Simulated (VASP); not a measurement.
Level of theory: PBE GGA, VASP's PBE PAW potentials (set 64) (plane waves; VASP).

The input files of a VASP run:

File POSCAR:
```
NbC
1
    0.0000000000     2.2413057009     2.2413057009
    2.2413057009     0.0000000000     2.2413057009
    2.2413057009     2.2413057009     0.0000000000
Nb C
1 1
Direct
  0.0000000000   0.0000000000   0.0000000000
  0.5000000000   0.5000000000   0.5000000000
```

INCAR:
```
SYSTEM = NbC
PREC = Accurate
ENCUT = 520
EDIFF = 1E-7
NELM = 100
ALGO = Normal
LREAL = .FALSE.
LASPH = .TRUE.
ISMEAR = 0
SIGMA = 0.05
GGA = PE
LMAXMIX = 4
LWAVE = .FALSE.
LCHARG = .FALSE.
LORBIT = 11
ICHARG = 11
```

**KPOINTS**
```
k-points along high-symmetry lines
15
Line-mode
Reciprocal
  0.000000   0.000000   0.000000 ! GAMMA
  0.500000   0.000000   0.500000 ! X

  0.500000   0.000000   0.500000 ! X
  0.625000   0.250000   0.625000 ! U

  0.375000   0.375000   0.750000 ! K
  0.000000   0.000000   0.000000 ! GAMMA

  0.000000   0.000000   0.000000 ! GAMMA
  0.500000   0.500000   0.500000 ! L

  0.500000   0.500000   0.500000 ! L
  0.500000   0.250000   0.750000 ! W

  0.500000   0.250000   0.750000 ! W
  0.500000   0.000000   0.500000 ! X
```

POTCAR, in this order: Nb_sv C (PBE.64 set). Program: vasp_std. Read from the step before: CHGCAR.

The run wrote:

### OSZICAR
```
       N       E                     dE             d eps       ncg     rms          rms(c)
DAV:   1     0.153577477817E+03    0.15358E+03   -0.94160E+03  2160   0.143E+03
DAV:   2    -0.884900684930E+01   -0.16243E+03   -0.15608E+03  2412   0.495E+02
DAV:   3    -0.172791005717E+02   -0.84301E+01   -0.79136E+01  3288   0.907E+01
DAV:   4    -0.177093883067E+02   -0.43029E+00   -0.42619E+00  2980   0.199E+01
DAV:   5    -0.177414793594E+02   -0.32091E-01   -0.31910E-01  3584   0.430E+00
DAV:   6    -0.177421234069E+02   -0.64405E-03   -0.64189E-03  2972   0.497E-01
DAV:   7    -0.177421717131E+02   -0.48306E-04   -0.48300E-04  3296   0.641E-02
DAV:   8    -0.177421733777E+02   -0.16646E-05   -0.16656E-05  2716   0.993E-03
DAV:   9    -0.177421734722E+02   -0.94484E-07   -0.93135E-07  2084   0.235E-03
   1 F= -.17742173E+02 E0= -.17741523E+02  d E =-.130000E-02
```

### OUTCAR
```
 val. band max:       11.8659379643   @ k =   0.5000   0.1071   0.6071

 cond. band min:      11.8908872154   @ k =   0.0357   0.0357   0.0357



 k-point     1 :       0.0000    0.0000    0.0000
  band No.  band energies     occupation
      1     -43.3254      2.00000
      2     -19.0379      2.00000
      3     -19.0379      2.00000
      4     -19.0379      2.00000
      5      -0.9556      2.00000
      6      11.1580      2.00000
      7      11.1580      2.00000
      8      11.1580      2.00000
      9      12.2324      0.00000
     10      12.2324      0.00000
     11      12.2324      0.00000
     12      12.7971      0.00000

 k-point     2 :       0.0357    0.0000    0.0357
  band No.  band energies     occupation
      1     -43.3237      2.00000
      2     -19.0481      2.00000
      3     -19.0414      2.00000
      4     -19.0414      2.00000
      5      -0.9129      2.00000
      6      11.0470      2.00000
      7      11.0470      2.00000
      8      11.1058      2.00000
      9      11.4394      2.00000
     10      12.4014      0.00000
     11      12.4015      0.00000
     12      12.8151      0.00000

 k-point     3 :       0.0714    0.0000    0.0714
  band No.  band energies     occupation
      1     -43.3186      2.00000
      2     -19.0778      2.00000
      3     -19.0518      2.00000
      4     -19.0518      2.00000
      5      -0.7877      2.00000
      6      10.4577      2.00000
      7      10.8320      2.00000
      8      10.8320      2.00000
      9      10.9564      2.00000
     10      12.7875      0.00000
     11      12.7876      0.00000
     12      12.8653      0.00000

 k-point     4 :       0.1071    0.0000    0.1071
  band No.  band energies     occupation
      1     -43.3106      2.00000
      2     -19.1252      2.00000
      3     -19.0685      2.00000
      4     -19.0685      2.00000
      5      -0.5903      2.00000
      6       9.5335      2.00000
      7      10.6275      2.00000
...
```

The density is held fixed in this step, so its total energy and stress have no physical meaning.

The compound is NbC in the rock salt structure. It was relaxed first. The electron count is odd and the run is not spin-polarised, which forces a metal.
